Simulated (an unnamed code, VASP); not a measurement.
EuSb: VASP beside the unnamed code

```
Eu Sb
1.0
     0.00000    3.45981    3.45981
     3.45981    0.00000    3.45981
     3.45981    3.45981    0.00000
Eu Sb
1 1
Direct
  0.00000 0.00000 0.00000
  0.25000 0.25000 0.25000
```

Alike in both runs: task single point; functional PBE; k mesh 6 × 6 × 6; occupations gaussian, width 0.05 eV; collinear spin.

|  | VASP | unnamed code |
| --- | --- | --- |
| version | VASP 6.6.1 | unnamed code |
| potentials or method | VASP PAW PBE potentials, release 64 (Eu, Sb) | scalar-relativistic, plane waves, PAW |
| plane-wave cutoff (eV) | 520 | 420 |
| valence electrons in the cell | 22 | 32 |

```tsv
	VASP	unnamed code	unnamed code less VASP
gap on the k mesh at the Fermi level (eV)	none	none	-
pressure (GPa)	4.2	4.3	+0.07
net moment per atom (μB)	3.01	3.01	0.000
size of the moment on the site where the two differ most (μB)	6.34	6.49	+0.150
```

Site moments also hang on the region over which each program counts them. A gap of «none» marks a metal or a gap that the smearing closes. The two sets of potentials don't hold the same shells in valence. The unnamed code warned: «given_moment_on_shells».

Caveats: spin-orbit coupling is left out, which moves the levels of the heavy elements; a cell with one magnetic atom can't hold antiferromagnetic order, which such compounds often take; without U or exact exchange the f levels are misplaced, which can close gaps and shift moments and volumes. The state reached can hang on the start; a lower one may exist.

Run times:

|  | VASP | unnamed code |
| --- | --- | --- |
| wall time | not given | 8.4 s |
| run on | 1 core | 2 threads |
| processor | Intel Xeon Platinum 8259CL (Skylake/Cascade Lake) | Arm Neoverse V2 |
| launch command | `mpirun -np 1 vasp_std > vasp.out` | `dft run input.yaml --threads 2 --pin off --max-ram 2662MiB --backend cpu --events-out ev --progress --plain --runs-dir out` |

Each time is that of a single run on a host shared with other jobs, which can slow it. A run may also have computed things that aren't shown. The unnamed code was a development build. These times show the scale of the cost.
